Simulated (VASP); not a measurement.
These are PBE GGA, VASP's PBE PAW potentials (set 64) (plane waves; VASP) values and carry that method's errors.

Input for VASP

INCAR:
```
! general
SYSTEM   =  TiN on Fe
PREC     =  Normal
ENCUT    =  450   ! plane-wave cut-off (eV)
LREAL    =  Auto   ! projection in real space or not
LASPH    =  .TRUE.
SYMPREC  =  1E-4

! electronic loop
EDIFF    =  1E-6   ! SCF stop (eV)
NELM     =  100   ! most electronic steps
NELMIN   =  4
ALGO     =  Normal   ! blocked Davidson
LMAXMIX  =  4   ! l cut-off of mixed one-centre charges

! smearing
ISMEAR   =  1
SIGMA    =  0.1

! functional
GGA      =  PE

! spin
ISPIN    =  2
MAGMOM   =  6*2.5 8*0.0

! output
LWAVE    =  .FALSE.
LCHARG   =  .FALSE.
LORBIT   =  11   ! lm-projected
LVHAR    =  .TRUE.

! other
LDIPOL   =  .TRUE.
IDIPOL   =  3
DIPOL    =  0.5 0.5 0.5
```

File KPOINTS:
```
Automatic mesh
0
Gamma
8 8 1
0 0 0
```

**POSCAR**
```
TiN on Fe
1
    2.9981330000     0.0000000000     0.0000000000
    0.0000000000     2.9981330000     0.0000000000
    0.0000000000     0.0000000000    30.7350000000
Fe N Ti
6 4 4
Direct
  0.5000000000   0.0000000000   0.2674261411
  0.0000000000   0.5000000000   0.3064188169
  0.5000000000   0.0000000000   0.3503623606
  0.0000000000   0.5000000000   0.3931394099
  0.5000000000   0.0000000000   0.4361939982
  0.0000000000   0.5000000000   0.4776170849
  0.0000000000   0.5000000000   0.5407274261
  0.0000000000   0.5000000000   0.6792605144
  0.5000000000   0.0000000000   0.6084585311
  0.5000000000   0.0000000000   0.7520683925
  0.5000000000   0.0000000000   0.5375722850
  0.0000000000   0.5000000000   0.6090998065
  0.5000000000   0.0000000000   0.6806567340
  0.0000000000   0.5000000000   0.7455764986
```

POTCAR, in this order: Fe N Ti (PBE.64 set). Program: vasp_std. Read from the step before: WAVECAR.

What VASP printed:

**OSZICAR**
```
       N       E                     dE             d eps       ncg     rms          rms(c)
DAV:   1    -0.124134871737E+03   -0.12413E+03   -0.72805E-02  6638   0.159E+00    0.100E+00
DAV:   2    -0.150015138649E+03   -0.25880E+02   -0.61658E+01  6630   0.424E+01    0.539E+01
DAV:   3    -0.123293572226E+03    0.26722E+02   -0.62988E+01  6346   0.386E+01    0.371E+00
DAV:   4    -0.124132363609E+03   -0.83879E+00   -0.65964E+00  5518   0.106E+01    0.361E+00
DAV:   5    -0.124152226306E+03   -0.19863E-01   -0.12493E+00  5778   0.888E+00    0.305E+00
DAV:   6    -0.124156351127E+03   -0.41248E-02   -0.32156E-01  5872   0.571E+00    0.188E+00
DAV:   7    -0.124121412783E+03    0.34938E-01   -0.97084E-02  5774   0.299E+00    0.106E+00
DAV:   8    -0.124112901097E+03    0.85117E-02   -0.19572E-02  5702   0.154E+00    0.670E-01
DAV:   9    -0.124111780125E+03    0.11210E-02   -0.51243E-03  5486   0.691E-01    0.539E-01
DAV:  10    -0.124110162284E+03    0.16178E-02   -0.47115E-03  6006   0.705E-01    0.589E-01
DAV:  11    -0.124111578399E+03   -0.14161E-02   -0.19987E-03  5502   0.446E-01    0.470E-01
DAV:  12    -0.124111552659E+03    0.25741E-04   -0.28195E-03  5724   0.584E-01    0.459E-01
DAV:  13    -0.124111500240E+03    0.52418E-04   -0.20093E-03  5706   0.433E-01    0.281E-01
DAV:  14    -0.124111695364E+03   -0.19512E-03   -0.42881E-04  5416   0.156E-01    0.224E-01
DAV:  15    -0.124111944071E+03   -0.24871E-03   -0.53156E-04  5388   0.124E-01    0.179E-01
DAV:  16    -0.124112621778E+03   -0.67771E-03   -0.21958E-04  5168   0.102E-01    0.166E-01
DAV:  17    -0.124112838679E+03   -0.21690E-03   -0.30486E-04  5460   0.103E-01    0.117E-01
DAV:  18    -0.124113021271E+03   -0.18259E-03   -0.41003E-05  4764   0.333E-02    0.106E-01
DAV:  19    -0.124113237156E+03   -0.21589E-03   -0.18441E-05  4798   0.233E-02    0.986E-02
DAV:  20    -0.124113479882E+03   -0.24273E-03   -0.19518E-05  4522   0.182E-02    0.882E-02
DAV:  21    -0.124113696804E+03   -0.21692E-03   -0.22038E-05  4694   0.230E-02    0.748E-02
DAV:  22    -0.124113822502E+03   -0.12570E-03   -0.78319E-06  4092   0.165E-02    0.695E-02
DAV:  23    -0.124113883250E+03   -0.60748E-04   -0.11484E-05  3566   0.141E-02    0.614E-02
DAV:  24    -0.124113890173E+03   -0.69223E-05   -0.22796E-06  3298   0.680E-03    0.581E-02
DAV:  25    -0.124113881918E+03    0.82544E-05   -0.15783E-06  3130   0.638E-03    0.534E-02
DAV:  26    -0.124113848437E+03    0.33481E-04   -0.85048E-06  3512   0.142E-02    0.437E-02
DAV:  27    -0.124113814854E+03    0.33584E-04   -0.39365E-06  3686   0.766E-03    0.389E-02
DAV:  28    -0.124113815437E+03   -0.58358E-06   -0.22726E-06  3176   0.685E-03
   1 F= -.12411382E+03 E0= -.12411497E+03  d E =0.347351E-02  mag=     8.4640
```

OUTCAR:
```
------------------------ aborting loop because EDIFF is reached ----------------------------------------
  FORCE on cell =-STRESS in cart. coord.  units (eV):
  Direction    XX          YY          ZZ          XY          YZ          ZX
  --------------------------------------------------------------------------------------
  Total       -7.1631694     -7.1631694     -4.0815005      0.0000000      0.0000000      0.0000000
  in kB      -41.5413684    -41.5413684    -23.6698458      0.0000000      0.0000000      0.0000000
  external PRESSURE =     -35.5841942 kB  Pullay stress =       0.0000000 kB
  volume of cell :      276.27
      direct lattice vectors                 reciprocal lattice vectors
     2.998133000  0.000000000  0.000000000     0.333540907  0.000000000  0.000000000
     0.000000000  2.998133000  0.000000000     0.000000000  0.333540907  0.000000000
     0.000000000  0.000000000 30.735000000     0.000000000  0.000000000  0.032536197
 POSITION                                       TOTAL-FORCE (eV/Angst)
 -----------------------------------------------------------------------------------
      1.49907      0.00000      8.21934         0.000000      0.000000      0.062152
      0.00000      1.49907      9.41778         0.000000      0.000000      0.072830
      1.49907      0.00000     10.76839         0.000000      0.000000      0.066660
      0.00000      1.49907     12.08314         0.000000      0.000000     -0.125714
      1.49907      0.00000     13.40642         0.000000      0.000000      0.000964
      0.00000      1.49907     14.67956         0.000000      0.000000      0.318794
      0.00000      1.49907     16.61926         0.000000      0.000000     -0.040591
      0.00000      1.49907     20.87707         0.000000      0.000000     -0.026527
      1.49907      0.00000     18.70097         0.000000      0.000000     -0.014001
      1.49907      0.00000     23.11482         0.000000      0.000000     -0.187196
      1.49907      0.00000     16.52228         0.000000      0.000000     -0.020181
      0.00000      1.49907     18.72068         0.000000      0.000000      0.160813
      1.49907      0.00000     20.91998         0.000000      0.000000     -0.257689
      0.00000      1.49907     22.91529         0.000000      0.000000     -0.010315
 -----------------------------------------------------------------------------------
    total drift:                                0.000000      0.000000      0.020465
  FREE ENERGIE OF THE ION-ELECTRON SYSTEM (eV)
  ---------------------------------------------------
  free  energy   TOTEN  =      -124.1138154372 eV

  energy  without entropy=     -124.1172889469  energy(sigma->0) =     -124.11497327

 total charge

# of ion       s       p       d       tot
------------------------------------------
    1        0.467   0.329   6.148   6.944
    2        0.473   0.506   6.263   7.242
    3        0.491   0.534   6.120   7.145
    4        0.478   0.517   6.206   7.201
    5        0.480   0.493   6.212   7.184
    6        0.452   0.534   6.252   7.238
    7        1.259   2.471   0.000   3.730
    8        1.259   2.475   0.000   3.734
    9        1.256   2.455   0.000   3.711
   10        1.261   2.397   0.000   3.658
   11        0.457   0.798   2.684   3.939
   12        0.473   0.857   2.737   4.068
   13        0.462   0.824   2.781   4.067
   14        0.458   0.775   2.692   3.925
--------------------------------------------------
tot          9.724  15.965  48.095  73.784

 magnetization (x)

# of ion       s       p       d       tot
------------------------------------------
    1        0.017  -0.012   2.878   2.883
    2        0.001  -0.018   1.659   1.641
    3       -0.046  -0.059  -2.388  -2.493
    4        0.011  -0.014   2.062   2.060
    5        0.001  -0.031   2.504   2.474
    6       -0.004  -0.022   2.209   2.182
    7        0.000   0.005   0.000   0.005
    8       -0.000  -0.002   0.000  -0.002
    9       -0.000  -0.002   0.000  -0.003
   10        0.000  -0.000   0.000   0.000
   11       -0.010  -0.019  -0.220  -0.250
   12       -0.001   0.000  -0.016  -0.017
   13       -0.000  -0.001  -0.024  -0.025
   14       -0.000  -0.001  -0.038  -0.039
--------------------------------------------------
tot         -0.031  -0.177   8.624   8.416
```
(Selected blocks of OUTCAR.)

**OUTCAR**
```
 val. band max:        1.7109036462   @ k =   0.2500   0.0000   0.0000

 cond. band min:       1.7273393590   @ k =   0.3750   0.1250   0.0000


 Fermi energy:         1.7134731315

 spin component 1

 k-point     1 :       0.0000    0.0000    0.0000
  band No.  band energies     occupation
      1     -15.0685      1.00000
      2     -14.5515      1.00000
      3     -13.9260      1.00000
      4     -13.5046      1.00000
      5      -6.2707      1.00000
      6      -5.1352      1.00000
      7      -4.3864      1.00000
      8      -4.1708      1.00000
      9      -3.2770      1.00000
     10      -2.8419      1.00000
     11      -2.6907      1.00000
     12      -2.5551      1.00000
     13      -2.4943      1.00000
     14      -2.1388      1.00000
     15      -1.8940      1.00000
     16      -1.6481      1.00000
     17      -1.6481      1.00000
     18      -1.6324      1.00000
     19      -1.5386      1.00000
     20      -1.4487      1.00000
     21      -1.4487      1.00000
     22      -1.0266      1.00000
     23      -0.8830      1.00000
     24      -0.8830      1.00000
     25      -0.8828      1.00000
     26      -0.7441      1.00000
     27      -0.7441      1.00000
     28      -0.6199      1.00000
     29      -0.5786      1.00000
     30      -0.5786      1.00000
     31      -0.5036      1.00000
     32      -0.2937      1.00000
     33      -0.2937      1.00000
     34      -0.2674      1.00000
     35      -0.1357      1.00000
     36      -0.1132      1.00000
     37      -0.1132      1.00000
     38       0.0754      1.00000
     39       0.0838      1.00000
     40       0.2550      1.00000
     41       0.2550      1.00000
     42       0.5299      1.00000
     43       0.5299      1.00000
     44       0.5952      1.00000
     45       0.6371      1.00000
     46       0.9571      1.00000
     47       1.0134      1.00000
     48       1.3032      1.00000
     49       1.7438      0.25603
...
```

This is a single static step on a structure that is not fully relaxed: forces of up to 0.32 eV/Å remain.  At this cut-off the stress carries a Pulay error, which pulls relaxed volumes low. MAGMOM lists parallel Fe moments, but the run started from the orbitals in WAVECAR and ended with the third Fe layer antiparallel to the other five (-2.49 μB). Bcc Fe is ferromagnetic, so this may well be a higher magnetic state, and the energy, forces and stress belong to it. Other spin orders were not tried in this run.

The cell is a slab of two materials on one in-plane lattice, with vacuum above and below. The iron is stretched in plane beyond its bulk bcc lattice constant, so its moments and the stress are those of strained iron.
